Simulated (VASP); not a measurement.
Level of theory: PBEsol GGA, VASP's PBE PAW potentials (set 64) (plane waves; VASP).

The input files of a VASP run:

### KPOINTS
```
k-points along high-symmetry lines
10
Line-mode
Reciprocal
  0.000000   0.000000   0.000000 ! GAMMA
  0.500000   0.000000   0.000000 ! M

  0.500000   0.000000   0.000000 ! M
  0.333333   0.333333   0.000000 ! K

  0.333333   0.333333   0.000000 ! K
  0.000000   0.000000   0.000000 ! GAMMA

  0.000000   0.000000   0.000000 ! GAMMA
  0.000000   0.000000   0.500000 ! A

  0.000000   0.000000   0.500000 ! A
  0.500000   0.000000   0.500000 ! L

  0.500000   0.000000   0.500000 ! L
  0.333333   0.333333   0.500000 ! H

  0.333333   0.333333   0.500000 ! H
  0.000000   0.000000   0.500000 ! A

  0.500000   0.000000   0.500000 ! L
  0.500000   0.000000   0.000000 ! M

  0.333333   0.333333   0.500000 ! H
  0.333333   0.333333   0.000000 ! K
```

INCAR:
```
ALGO=Normal
EDIFF=1E-7
ENCUT=520
GGA=PS
ICHARG=11
ISMEAR=0
LASPH=.True.
LCHARG=.False.
LMAXMIX=4
LORBIT=11
LREAL=.False.
LWAVE=.False.
NELM=100
PREC=Accurate
SIGMA=0.05
SYSTEM=ZrB
```

File POSCAR:
```
ZrB
1
    3.3575627908     0.0000000000     0.0000000000
   -1.6787813954     2.9077348557    -0.0000000000
    0.0000000000     0.0000000000     6.1142747693
Zr B
2 2
Direct
  0.0000000000   0.0000000000   0.0000000000
  0.0000000000   0.0000000000   0.5000000000
  0.3333330000   0.6666670000   0.2500000000
  0.6666670000   0.3333330000   0.7500000000
```

POTCAR, in this order: Zr_sv B (PBE.64 set). Program: vasp_std. Read from the step before: CHGCAR.

What VASP printed:

**OSZICAR**
```
       N       E                     dE             d eps       ncg     rms          rms(c)
DAV:   1     0.252446120492E+03    0.25245E+03   -0.16409E+04  3420   0.156E+03
DAV:   2    -0.121085206832E+02   -0.26455E+03   -0.25889E+03  3954   0.411E+02
DAV:   3    -0.315502039733E+02   -0.19442E+02   -0.18746E+02  6265   0.833E+01
DAV:   4    -0.322564459925E+02   -0.70624E+00   -0.70162E+00  4370   0.149E+01
DAV:   5    -0.322813109124E+02   -0.24865E-01   -0.24849E-01  5178   0.227E+00
DAV:   6    -0.322817202449E+02   -0.40933E-03   -0.40930E-03  4455   0.301E-01
DAV:   7    -0.322817323170E+02   -0.12072E-04   -0.12072E-04  5250   0.409E-02
DAV:   8    -0.322817325731E+02   -0.25612E-06   -0.25643E-06  4239   0.564E-03
DAV:   9    -0.322817325824E+02   -0.92318E-08   -0.95985E-08  3210   0.859E-04
   1 F= -.32281733E+02 E0= -.32278983E+02  d E =-.549970E-02
```

OUTCAR:
```
 val. band max:        7.6748283916   @ k =   0.0370   0.0370   0.5000

 cond. band min:       7.7001778383   @ k =   0.2778   0.0000   0.0000



 k-point     1 :       0.0000    0.0000    0.0000
  band No.  band energies     occupation
      1     -40.1406      2.00000
      2     -40.0528      2.00000
      3     -18.7041      2.00000
      4     -18.0069      2.00000
      5     -18.0069      2.00000
      6     -17.9160      2.00000
      7     -17.9160      2.00000
      8     -17.8242      2.00000
      9      -0.7271      2.00000
     10       2.6401      2.00000
     11       3.6125      2.00000
     12       6.6864      2.00000
     13       6.6865      2.00000
     14       6.7260      2.00000
     15       9.5604      0.00000
     16       9.5604      0.00000
     17       9.6049      0.00000
     18       9.6049      0.00000
     19      10.1853      0.00000

 k-point     2 :       0.0556    0.0000    0.0000
  band No.  band energies     occupation
      1     -40.1389      2.00000
      2     -40.0512      2.00000
      3     -18.7004      2.00000
      4     -18.0248      2.00000
      5     -18.0109      2.00000
      6     -17.9322      2.00000
      7     -17.9196      2.00000
      8     -17.8220      2.00000
      9      -0.6633      2.00000
     10       2.5991      2.00000
     11       3.6925      2.00000
     12       6.6636      2.00000
     13       6.7146      2.00000
     14       6.7508      2.00000
     15       9.0999      0.00000
     16       9.3626      0.00000
     17       9.4273      0.00000
     18       9.6303      0.00000
     19      10.5194      0.00000

 k-point     3 :       0.1111    0.0000    0.0000
  band No.  band energies     occupation
      1     -40.1338      2.00000
      2     -40.0463      2.00000
      3     -18.6896      2.00000
      4     -18.0762      2.00000
      5     -18.0225      2.00000
      6     -17.9787      2.00000
      7     -17.9300      2.00000
      8     -17.8159      2.00000
...
```

The density is held fixed in this step and the k-points lie only along high-symmetry lines, which don't sample the whole zone. So its total energy and stress have no physical meaning, and its Fermi level and occupations are only rough. The crystal is a metal in this run: bands cross the Fermi level, and the printed "val. band max" and "cond. band min" are only the sampled levels on either side of it, not the edges of a gap.

The structure was generated: ZrB was put into the NiAs type type (P6_3/mmc), which need not be its known phase. It was relaxed first, which changed the volume by -29 %.
